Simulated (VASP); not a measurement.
# BaC2 in VASP: notebook

The runs below take BaC2 through single point, with PBEsol.

All numbers are computed with VASP 6.6.1; they aren't measurements. Logs are shortened: lines on timing, memory, paths and dates and some standing lists are left out, and cuts for length are marked.

## (1) The cell of the first run

The structure is tetragonal, space group I4/mmm (No. 139). The conventional cell has a = 4.313 Å, b = 4.313 Å, c = 7.170 Å, α = 90.00°, β = 90.00°, γ = 90.00°. Within 3.9 Å of Ba (site symmetry 4/mmm) lie 10 C at 2.95 to 3.11 Å. Within 1.7 Å of C (site symmetry 4mm) lie 1 C at 1.26 Å.

## (2) Single point, PBEsol

The input, INCAR:

```
ALGO = Normal ; EDIFF = 1E-7
ENCUT = 520 ; GGA = PS
ISIF = 2 ; ISMEAR = 0
LASPH = True ; LCHARG = True
LELF = True ; LREAL = False
LVHAR = True ; LWAVE = False
NBANDS = 16 ; NELM = 100
PREC = Accurate ; SIGMA = 0.05
```

The input, KPOINTS:

```
k-points
0
Gamma
  10 10 10
```

The input, POSCAR:

```
BaC2
1.0
   -2.1566919667      2.1566919667      3.5849209225
    2.1566919667     -2.1566919667      3.5849209225
    2.1566919667      2.1566919667     -3.5849209225
Ba C
1 2
Direct
    0.0000000000      0.0000000000      0.0000000000
    0.4120161012      0.4120161012      0.0000000000
    0.5879838988      0.5879838988      0.0000000000
```

Potentials or basis: VASP PAW PBE potentials, release 64 (Ba_sv, C).

Started as:

```
> cat potpaw_PBE.64/Ba_sv/POTCAR potpaw_PBE.64/C/POTCAR > POTCAR
> mpirun -np 1 vasp_std > vasp.out
```

OUTCAR:

```text
EDIFF = 1E-7
   ENCUT = 520
   GGA = PS
   ISIF = 2
   ISMEAR = 0
   LASPH = True
   LREAL = False
   NELM = 100
   PREC = Accurate

 ion  position               nearest neighbor table
   1  0.000  0.000  0.000-   2 2.95   3 2.95   3 3.11   2 3.11   3 3.11   3 3.11   3 3.11   2 3.11
                             2 3.11   2 3.11
   2  0.412  0.412  0.000-   3 1.26   1 2.95   1 3.11   1 3.11   1 3.11   1 3.11
   3  0.588  0.588  0.000-   2 1.26   1 2.95   1 3.11   1 3.11   1 3.11   1 3.11

  LATTYP: Found a body centered tetragonal cell.
 ALAT       =     4.3133839334
 C/A-ratio  =     1.6622313144

  Lattice vectors:

 A1 = (  -2.1566919667,   2.1566919667,   3.5849209225)
 A2 = (   2.1566919667,  -2.1566919667,   3.5849209225)
 A3 = (   2.1566919667,   2.1566919667,  -3.5849209225)

Analysis of symmetry for initial positions (statically):
=====================================================================
 Subroutine PRICEL returns:
 Original cell was already a primitive cell.

 Routine SETGRP: Setting up the symmetry group for a
 body centered tetragonal supercell.

 Subroutine GETGRP returns: Found 16 space group operations
 (whereof 16 operations were pure point group operations)
 out of a pool of 16 trial point group operations.

The static configuration has the point symmetry D_4h.

Analysis of symmetry for dynamics (positions and initial velocities):
=====================================================================
 Subroutine PRICEL returns:
 Original cell was already a primitive cell.

 Routine SETGRP: Setting up the symmetry group for a
 body centered tetragonal supercell.

 Subroutine GETGRP returns: Found 16 space group operations
 (whereof 16 operations were pure point group operations)
 out of a pool of 16 trial point group operations.

The dynamic configuration has the point symmetry D_4h.

 Subroutine INISYM returns: Found 16 space group operations
 (whereof 16 operations are pure point group operations),
 and found     1 'primitive' translations

----------------------------------------------------------------------------------------

                                     Primitive cell

  volume of cell :      66.6985

  direct lattice vectors                    reciprocal lattice vectors
    -2.156691967  2.156691967  3.584920922     0.000000000  0.231836538  0.139473090
     2.156691967 -2.156691967  3.584920922     0.231836538  0.000000000  0.139473090
     2.156691967  2.156691967 -3.584920922     0.231836538  0.231836538  0.000000000

  length of vectors
     4.706835296  4.706835296  4.706835296     0.270556692  0.270556692  0.327866377

  position of ions in fractional coordinates (direct lattice)
     0.000000000  0.000000000  0.000000000
     0.412016101  0.412016101  0.000000000
     0.587983899  0.587983899  0.000000000

  ion indices of the primitive-cell ions
   primitive index   ion index
                 1           1
                 2           2
                 3           3

----------------------------------------------------------------------------------------

 KPOINTS: k-points

Automatic generation of k-mesh.
 Grid dimensions read from file:
 generate k-points for:   10   10   10

 Generating k-lattice:

  Cartesian coordinates                     Fractional coordinates (reciprocal lattice)
     0.000000000  0.023183654  0.013947309     0.100000000  0.000000000  0.000000000
     0.023183654  0.000000000  0.013947309     0.000000000  0.100000000  0.000000000
     0.023183654  0.023183654  0.000000000     0.000000000  0.000000000  0.100000000

  Length of vectors
     0.027055669  0.027055669  0.032786638

  Shift w.r.t. Gamma in fractional coordinates (k-lattice)
     0.000000000  0.000000000  0.000000000

 Subroutine IBZKPT returns following result:
 ===========================================

 Found    102 irreducible k-points:

 Following reciprocal coordinates:
            Coordinates               Weight
  0.000000  0.000000  0.000000      1.000000
  0.100000  0.000000  0.000000      8.000000
  0.200000  0.000000  0.000000      8.000000
  0.300000 -0.000000  0.000000      8.000000
  0.400000  0.000000 -0.000000      8.000000
  0.500000  0.000000 -0.000000      4.000000
[... 16 lines left out ...]
  0.300000  0.300000  0.000000      8.000000
  0.400000  0.300000  0.000000     16.000000
 [... further k-points ...]
   k-points           NKPTS =    102   k-points in BZ     NKDIM =    102   number of bands    NBANDS=     16
   number of dos      NEDOS =    301   number of ions     NIONS =      3
   total plane-waves  NPLWV =  46656
   dimension x,y,z NGX =    36 NGY =   36 NGZ =   36
   dimension x,y,z NGXF=    72 NGYF=   72 NGZF=   72
   ions per type =               1   2
   NGX,Y,Z   is equivalent  to a cutoff of  12.72, 12.72, 12.72 a.u.
   NGXF,Y,Z  is equivalent  to a cutoff of  25.43, 25.43, 25.43 a.u.
 SYSTEM =  unknown system
   PREC   = accura    normal or accurate (medium, high low for compatibility)
   ISTART =      0    job   : 0-new  1-cont  2-samecut
   ICHARG =      2    charge: 1-file 2-atom 10-const
   ISPIN  =      1    spin polarized calculation?
   LNONCOLLINEAR =      F non collinear calculations
   LSORBIT =      F    spin-orbit coupling
   LASPH  =      T    aspherical Exc in radial PAW
   ENCUT  =  520.0 eV  38.22 Ry    6.18 a.u.   8.75  8.75  8.75*2*pi/ulx,y,z
   NELM   =    100;   NELMIN=  2; NELMDL= -5     # of ELM steps
   EDIFF  = 0.1E-06   stopping-criterion for ELM
   LREAL  =      F    real-space projection
   EDIFFG = 0.1E-05   stopping-criterion for IOM
   NSW    =      0    number of steps for IOM
   IBRION =     -1    ionic relax: 0-MD 1-quasi-New 2-CG
   NFREE  =      0    steps in history (QN), initial steepest desc. (CG)
   ISIF   =      2    stress and relaxation
   ISYM   =      2    0-nonsym 1-usesym 2-fastsym
   POTIM  = 0.5000    time-step for ionic-motion
   TEBEG  =    0.0;   TEEND  =   0.0 temperature during run
   PSTRESS=    0.0 pullay stress
   NELECT =      18.0000    total number of electrons
   NUPDOWN=      -1.0000    fix difference up-down
   EMIN   =  10.00;   EMAX   =-10.00  energy-range for DOS
   EFERMI =   0.00;   METHOD = LEGACY
   ISMEAR =     0;   SIGMA  =   0.05  broadening in eV -4-tet -1-fermi 0-gaus
   EFERMI_NEDOS =   21; number of points for ismear=-14 and -15
   IALGO  =     38    algorithm
   IMIX   =      4    mixing-type and parameters
     AMIX     =   0.40;   BMIX     =  1.00
     AMIX_MAG =   1.60;   BMIX_MAG =  1.00
  volume/ion in A,a.u.               =      22.23       150.03
  Fermi-wavevector in a.u.,A,eV,Ry     =   1.057938  1.999214 15.228099  1.119234
  Thomas-Fermi vector in A             =   2.193230
   LORBIT       =      0    0 simple, 1 ext, 2 COOP (PROOUT), +10 PAW based schemes
   GGA     = PS    functional components
   LHFCALC =     F    Hartree Fock is set to
   AEXX    =    0.0000 exact exchange contribution
   IVDW    =     0    specifies the selected vdW correction
   LEPSILON=     F    determine dielectric tensor
   LRPA    =     F    only Hartree local field effects (RPA)
 non-spin polarized calculation
 Gauss-broadening in eV      SIGMA  =   0.05
  energy-cutoff  :      520.00
  volume of cell :       66.70
 maximum number of plane-waves:      1820
   NGX = 17   NGY = 17   NGZ = 17

 number of electron      18.0000001 magnetization

 Free energy of the ion-electron system (eV)
  ---------------------------------------------------
  ext. energy  EPLUGINS =         0.00000000
  ---------------------------------------------------
  free energy    TOTEN  =       -20.87453097 eV

  energy without entropy =      -20.87453097  energy(sigma->0) =      -20.87453097

 E-fermi :   0.7647     XC(G=0):  -8.8926

 val. band max:        0.5151218841   @ k =   0.5000   0.0000  -0.0000
 cond. band min:       1.8431110448   @ k =   0.5000   0.5000  -0.0000
 fundamental gap:      1.3279891606
 Fermi energy:         0.7646605880

 k-point     1 :       0.0000    0.0000    0.0000
  band No.  band energies     occupation
      1     -25.3521      2.00000
      2     -11.6588      2.00000
      3     -10.4288      2.00000
      4     -10.4288      2.00000
      5     -10.3398      2.00000
      6      -2.0156      2.00000
[... 8 lines left out ...]
     15       8.8959      0.00000
     16       9.3103      0.00000

 k-point     2 :       0.1000    0.0000    0.0000
  band No.  band energies     occupation
      1     -25.3478      2.00000
      2     -11.7524      2.00000
      3     -10.4257      2.00000
      4     -10.3687      2.00000
      5     -10.3285      2.00000
      6      -2.2088      2.00000
[... 8 lines left out ...]
     15       8.8326      0.00000
     16       9.6192      0.00000

 k-point     3 :       0.2000    0.0000    0.0000
  band No.  band energies     occupation
      1     -25.3366      2.00000
      2     -11.9570      2.00000
      3     -10.4177      2.00000
      4     -10.3862      2.00000
      5     -10.1635      2.00000
      6      -2.5228      2.00000
[... 8 lines left out ...]
     15       8.5607      0.00000
     16       9.3982      0.00000

 k-point     4 :       0.3000   -0.0000    0.0000
  band No.  band energies     occupation
      1     -25.3227      2.00000
      2     -12.1643      2.00000
      3     -10.4211      2.00000
      4     -10.4076      2.00000
      5      -9.9907      2.00000
      6      -2.7948      2.00000
[... 8 lines left out ...]
     15       8.1579      0.00000
     16       8.7876      0.00000
[... 324 lines left out ...]
 k-point    22 :      -0.2000    0.2000    0.0000
  band No.  band energies     occupation
      1     -25.3276      2.00000
      2     -12.0038      2.00000
      3     -10.5439      2.00000
      4     -10.3915      2.00000
      5     -10.0670      2.00000
      6      -2.1449      2.00000
[... 8 lines left out ...]
     15       8.4615      0.00000
     16       8.8568      0.00000

 k-point    23 :       0.3000    0.3000    0.0000
  band No.  band energies     occupation
      1     -25.2980      2.00000
      2     -12.0561      2.00000
      3     -10.7494      2.00000
      4     -10.4860      2.00000
      5     -10.1317      2.00000
      6      -2.8344      2.00000
[... 8 lines left out ...]
     15       8.5868      0.00000
     16       9.2156      0.00000

 k-point    24 :       0.4000    0.3000    0.0000
  band No.  band energies     occupation
      1     -25.2917      2.00000
      2     -12.0070      2.00000
      3     -10.7737      2.00000
      4     -10.5039      2.00000
      5     -10.2617      2.00000
      6      -2.6776      2.00000
[... 8 lines left out ...]
     15       8.8335      0.00000
     16       9.0481      0.00000

 [... further k-points ...]

------------------------ aborting loop because EDIFF is reached ----------------------------------------

  FORCE on cell =-STRESS in cart. coord.  units (eV):
  Direction    XX          YY          ZZ          XY          YZ          ZX
  --------------------------------------------------------------------------------------
  -------------------------------------------------------------------------------------
  Total        0.2186816      0.2186816      0.4708813      0.0000000      0.0000000      0.0000000
  in kB        5.2529964      5.2529964     11.3111362      0.0000000      0.0000000      0.0000000
  external PRESSURE =       7.2723764 kB  Pullay stress =       0.0000000 kB

 VOLUME and BASIS-vectors are now :
 -----------------------------------------------------------------------------
  energy-cutoff  :      520.00
  volume of cell :       66.70
      direct lattice vectors                 reciprocal lattice vectors
    -2.156691967  2.156691967  3.584920922     0.000000000  0.231836538  0.139473090
     2.156691967 -2.156691967  3.584920922     0.231836538  0.000000000  0.139473090
     2.156691967  2.156691967 -3.584920922     0.231836538  0.231836538  0.000000000

 POSITION                                       TOTAL-FORCE (eV/Angst)
 -----------------------------------------------------------------------------------
      0.00000      0.00000      0.00000         0.000000      0.000000      0.000000
      0.00000      0.00000      2.95409        -0.000000     -0.000000     -0.103940
      0.00000      0.00000      4.21575         0.000000      0.000000      0.103940
 -----------------------------------------------------------------------------------
    total drift:                               -0.000000     -0.000000      0.000000

  FREE ENERGIE OF THE ION-ELECTRON SYSTEM (eV)
  ---------------------------------------------------
  free  energy   TOTEN  =       -20.8745309655 eV

  energy  without entropy=      -20.8745309655  energy(sigma->0) =      -20.87453097
```

Run time: 4.7 min. Hardware: 1 thread of AMD EPYC, shared host; peak memory 0.24 GiB.

Results:

| Quantity | Value |
| --- | --- |
| Free energy | -20.8745 eV |
| Pressure | 0.7 GPa |
| Largest force | 0.104 eV/Å |
| Band gap on the k mesh | 1.33 eV (least direct gap 2.12 eV) |

Forces in eV/Å, atoms in the order of the input:
```
Ba   0.000  0.000  0.000
C    0.000  0.000 -0.104
C    0.000  0.000  0.104
```

Levels at points of the mesh, in eV from the valence-band top:
```csv
k point,band 6,band 7,band 8,band 9,band 10,band 11,band 12,band 13
"(0.00, 0.00, 0.00)",-2.53,-1.82,-0.88,-0.88,3.13,3.13,3.72,4.88
"(0.50, 0.00, 0.00)",-3.56,-2.12,-1.78,0.00,4.68,5.44,5.65,6.20
"(0.50, 0.50, 0.00)",-2.65,-1.21,-0.89,-0.79,1.33,5.47,6.59,8.13
"(0.50, 0.50, 0.50)",-2.93,-1.02,-1.02,-0.26,2.61,6.19,6.43,6.43
```

Caveat: the PAW data sets were made with another functional, which shifts forces and pressure a little; spin-orbit coupling is left out, which moves the levels of the heavy elements. A k mesh can miss the band edges.

## (3) Single point, PBEsol (atom 3 (C) moved 0.02 Å along z)

The input, INCAR:

```
  ALGO = Normal
  EDIFF = 1E-6
  ENCUT = 520
  GGA = PS
  ISIF = 2
  ISMEAR = 0
  LASPH = T
  LCHARG = F
  LREAL = F
  LWAVE = F
  NBANDS = 16
  NELM = 80
  PREC = Accurate
  SIGMA = 0.05
```

KPOINTS is that of step 2.

POSCAR, as its differences from that of step 2:

```diff
@@ -10,2 +10,2 @@
     0.4120161012      0.4120161012      0.0000000000
-    0.5879838988      0.5879838988      0.0000000000
+    0.5907733606      0.5907733606      0.0000000000
```

Potentials or basis: VASP PAW PBE potentials, release 64 (Ba_sv, C).

Started as:

```
> cat potpaw_PBE.64/Ba_sv/POTCAR potpaw_PBE.64/C/POTCAR > POTCAR
> mpirun -np 1 vasp_std > vasp.out
```

Wall time 3.9 min (1 thread of AMD EPYC, shared host); peak memory 0.24 GiB.

The run converged. Its results:

```
Free energy            : -20.8618 eV
Pressure               : -0.6 GPa
Largest force          : 1.353 eV/Å
Band gap on the k mesh : 1.28 eV (least direct gap 2.07 eV)
```

Forces on the atoms (eV/Å):
```
Ba   0.000  0.000  0.030
C    0.000  0.000  1.323
C    0.000  0.000 -1.353
```

Stress tensor (GPa, compression positive):
```
 0.62  0.00  0.00
 0.00  0.62  0.00
 0.00  0.00 -2.91
```

Levels at points of the mesh, in eV from the valence-band top:
| k point | band 6 | band 7 | band 8 | band 9 | band 10 | band 11 | band 12 | band 13 |
| --- | --- | --- | --- | --- | --- | --- | --- | --- |
| (0.00, 0.00, 0.00) | -2.62 | -1.83 | -0.81 | -0.81 | 3.06 | 3.06 | 3.73 | 4.87 |
| (0.50, 0.00, 0.00) | -3.64 | -2.07 | -1.73 | 0.00 | 4.58 | 5.47 | 5.51 | 6.20 |
| (0.50, 0.50, 0.00) | -2.73 | -1.16 | -0.82 | -0.80 | 1.28 | 5.39 | 6.59 | 8.18 |
| (0.50, 0.50, 0.50) | -3.00 | -0.96 | -0.96 | -0.26 | 2.61 | 6.17 | 6.30 | 6.30 |

Caveat: the cell differs from its parent crystal (atom 3 (C) moved 0.02 Å along z); the PAW data sets were made with another functional, which shifts forces and pressure a little; spin-orbit coupling is left out, which moves the levels of the heavy elements. A k mesh can miss the band edges.

## (4) Single point, PBEsol

This run uses another cell than the first one, of 22.68 Å³/atom.

The input, INCAR:

```
ALGO = Normal
EDIFF = 1E-6
ENCUT = 520
GGA = PS
ISIF = 2
ISMEAR = 0
LASPH = T
LCHARG = F
LREAL = F
LWAVE = F
NBANDS = 16
NELM = 80
PREC = Accurate
SIGMA = 0.05
```

KPOINTS is that of step 3.

The input, POSCAR:

```
BaC2
1.0
   -2.1566919667      2.1566919667      3.6566193410
    2.1566919667     -2.1566919667      3.6566193410
    2.1566919667      2.1566919667     -3.6566193410
Ba C
1 2
Direct
    0.0000000000      0.0000000000      0.0000000000
    0.4120161012      0.4120161012      0.0000000000
    0.5879838988      0.5879838988      0.0000000000
```

Started as:

```
> cat potpaw_PBE.64/Ba_sv/POTCAR potpaw_PBE.64/C/POTCAR > POTCAR
> mpirun -np 1 vasp_std > vasp.out
```

Run time: 3.7 min. Hardware: 1 thread of AMD EPYC, shared host; peak memory 0.24 GiB.

The run converged. Its results:

| Quantity | Value |
| --- | --- |
| Free energy | -20.8522 eV |
| Pressure | -1.9 GPa |
| Largest force | 1.543 eV/Å |
| Band gap on the k mesh | 1.37 eV (least direct gap 2.06 eV) |

Forces in eV/Å, atoms in the order of the input:
```
Ba   0.000  0.000  0.000
C    0.000  0.000  1.543
C    0.000  0.000 -1.543
```

Stress tensor (GPa, compression positive):
```
 0.36  0.00  0.00
 0.00  0.36  0.00
 0.00  0.00 -6.32
```

Levels at points of the mesh, in eV from the valence-band top:
```tsv
k point	band 6	band 7	band 8	band 9	band 10	band 11	band 12	band 13
(0.00, 0.00, 0.00)	-2.62	-1.74	-0.75	-0.75	3.17	3.17	3.68	4.94
(0.50, 0.00, 0.00)	-3.55	-2.02	-1.67	-0.02	4.60	5.46	5.53	6.18
(0.50, 0.50, 0.00)	-2.75	-1.10	-0.77	-0.69	1.37	5.20	6.59	8.11
(0.50, 0.50, 0.50)	-3.05	-0.90	-0.90	-0.15	2.66	6.11	6.17	6.17
```

Caveat: the PAW data sets were made with another functional, which shifts forces and pressure a little; spin-orbit coupling is left out, which moves the levels of the heavy elements. A k mesh can miss the band edges.

## (5) The runs side by side

```tsv
cell	gap on the mesh (eV)	pressure (GPa)	largest force (eV/Å)
a = 4.707 Å, angles 125.5, 125.5, 80.8°, 3 atoms, atomic positions A	1.33	0.7	0.10
a = 4.707 Å, angles 125.5, 125.5, 80.8°, 3 atoms, atomic positions B	1.28	-0.6	1.35
a = 4.762 Å, angles 126.1, 126.1, 79.7°, 3 atoms, atomic positions A	1.37	-1.9	1.54
```

Alike in all rows: task single point; level PBEsol; potentials or basis VASP PAW PBE potentials, release 64 (Ba_sv, C); no spin polarisation; k mesh 10 × 10 × 10; cutoff (eV) 520; smearing gaussian 0.05 eV.

Caveats: the PAW data sets were made with another functional, which shifts forces and pressure a little; spin-orbit coupling is left out, which moves the levels of the heavy elements.

Absolute energies hang on the potentials; compare differences alone.
